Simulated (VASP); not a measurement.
Level of theory: LDA (Ceperley-Alder, Perdew-Zunger), VASP's LDA PAW potentials (set 64) (plane waves; VASP).

Gaps are without spin-orbit coupling.

### Question
Order these relaxed crystals by band gap, smallest first: SiO2, P4_2/mnm (136); LiF, Fm-3m (225); C, C2/m (12); In2SrTe4, I4/m (87).

### Answer
C, C2/m (12) (no gap: this is a stacking of graphite, a semimetal; the k-points sampled miss the band crossing and show a false 0.20 eV), In2SrTe4, I4/m (87) (0.69 eV), SiO2, P4_2/mnm (136) (5.76 eV), LiF, Fm-3m (225) (9.71 eV)
